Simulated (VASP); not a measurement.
Computed with r2SCAN meta-GGA, VASP's PBE PAW potentials (set 64) (plane waves; VASP).

The input files of a VASP run:

**POSCAR**
```
Sn
1
   -0.0000000000     3.0164566432     3.0164566432
    3.0164566432     0.0000000000     3.0164566432
    3.0164566432     3.0164566432     0.0000000000
Sn
2
Direct
  0.0000000000   0.0000000000   0.0000000000
  0.2500000000   0.2500000000   0.2500000000
```

**KPOINTS**
```
K-points
0
gamma
  8 8 8
0 0 0
```

INCAR:
```
SYSTEM = Sn
PREC = Accurate
ENCUT = 500
EDIFF = 1E-6
NELM = 100
ALGO = Normal
LREAL = .FALSE.
LASPH = .TRUE.
ISMEAR = 0
SIGMA = 0.05
METAGGA = R2SCAN
LMIXTAU = .TRUE.
LMAXMIX = 4
LWAVE = .FALSE.
LCHARG = .FALSE.
IBRION = 2
ISIF = 3
NSW = 40
EDIFFG = -0.02
PSTRESS = 200
```

POTCAR, in this order: Sn_d (PBE.64 set). Program: vasp_std.

The run wrote:

OSZICAR:
```
       N       E                     dE             d eps       ncg     rms          rms(c)
DAV:   1     0.167226680808E+03    0.16723E+03   -0.15343E+04  1044   0.243E+03
DAV:   2    -0.335133567070E+02   -0.20074E+03   -0.19838E+03  1044   0.454E+02
DAV:   3    -0.522569452845E+02   -0.18744E+02   -0.18549E+02  1154   0.149E+02
DAV:   4    -0.528625988050E+02   -0.60565E+00   -0.60522E+00  1218   0.288E+01
DAV:   5    -0.528871385054E+02   -0.24540E-01   -0.24539E-01  1424   0.523E+00    0.658E+00
DAV:   6    -0.487400714187E+02    0.41471E+01   -0.13353E+00  1214   0.219E+01    0.305E+00
DAV:   7    -0.486840011612E+02    0.56070E-01   -0.49377E-01  1240   0.997E+00    0.126E+00
DAV:   8    -0.486957376220E+02   -0.11736E-01   -0.24788E-01  1064   0.616E+00    0.275E-01
DAV:   9    -0.486910365430E+02    0.47011E-02   -0.92692E-03  1114   0.101E+00    0.208E-01
DAV:  10    -0.486915872330E+02   -0.55069E-03   -0.32975E-04  1522   0.166E-01    0.212E-01
DAV:  11    -0.486875344710E+02    0.40528E-02   -0.14525E-03  1214   0.594E-01    0.157E-01
DAV:  12    -0.486996709659E+02   -0.12136E-01   -0.55905E-03  1054   0.771E-01    0.149E-01
DAV:  13    -0.487013386962E+02   -0.16677E-02   -0.38496E-04  1090   0.227E-01    0.134E-01
DAV:  14    -0.487016345502E+02   -0.29585E-03   -0.62591E-05  1174   0.107E-01    0.103E-01
DAV:  15    -0.487017537664E+02   -0.11922E-03   -0.81096E-05  1256   0.142E-01    0.559E-02
DAV:  16    -0.487017831805E+02   -0.29414E-04   -0.16149E-05  1084   0.607E-02    0.313E-02
DAV:  17    -0.487017742446E+02    0.89359E-05   -0.29351E-06   824   0.218E-02    0.264E-02
DAV:  18    -0.487017813899E+02   -0.71453E-05   -0.26334E-06   826   0.223E-02    0.957E-03
DAV:  19    -0.487017802502E+02    0.11397E-05   -0.13832E-06   814   0.112E-02    0.808E-03
DAV:  20    -0.487017814140E+02   -0.11638E-05   -0.77966E-08   522   0.375E-03    0.611E-03
DAV:  21    -0.487017800291E+02    0.13849E-05   -0.69449E-08   522   0.347E-03    0.254E-03
DAV:  22    -0.487017810353E+02   -0.10062E-05   -0.60346E-08   522   0.355E-03    0.860E-04
DAV:  23    -0.487017806937E+02    0.34165E-06   -0.17616E-08   522   0.161E-03
   1 F= -.41849413E+02 E0= -.41849413E+02  d E =-.418494E+02
```

File OUTCAR:
```
------------------------ aborting loop because EDIFF is reached ----------------------------------------
  FORCE on cell =-STRESS in cart. coord.  units (eV):
  Direction    XX          YY          ZZ          XY          YZ          ZX
  --------------------------------------------------------------------------------------
  Total        6.8920187      6.8920187      6.8920187     -0.0000000      0.0000000     -0.0000000
  in kB      201.1572890    201.1572890    201.1572890     -0.0000000      0.0000000     -0.0000000
  external PRESSURE =       1.1572890 kB  Pullay stress =     200.0000000 kB
  volume of cell :       54.89
      direct lattice vectors                 reciprocal lattice vectors
     0.000000000  3.016456643  3.016456643    -0.165757397  0.165757397  0.165757397
     3.016456643  0.000000000  3.016456643     0.165757397 -0.165757397  0.165757397
     3.016456643  3.016456643  0.000000000     0.165757397  0.165757397 -0.165757397
 POSITION                                       TOTAL-FORCE (eV/Angst)
 -----------------------------------------------------------------------------------
      0.00000      0.00000      0.00000         0.000000      0.000000      0.000000
      1.50823      1.50823      1.50823        -0.000000     -0.000000     -0.000000
 -----------------------------------------------------------------------------------
    total drift:                               -0.000000      0.000000      0.000000
  FREE ENERGIE OF THE ION-ELECTRON SYSTEM (eV)
  ---------------------------------------------------
  free  energy   TOTEN  =       -48.7017806937 eV

  energy  without entropy=      -48.7017806936  energy(sigma->0) =      -48.70178069
  enthalpy is  TOTEN    =       -41.8494128068 eV   P V=        6.8523678869

 reached required accuracy - stopping structural energy minimisation
```
(Selected blocks of OUTCAR.)

The compound is Sn in the diamond structure, grey tin, stable below 13 °C at ambient pressure. It was relaxed first under an external pressure of 20 GPa, where real tin takes denser metallic phases, so the compressed diamond cell is hypothetical.
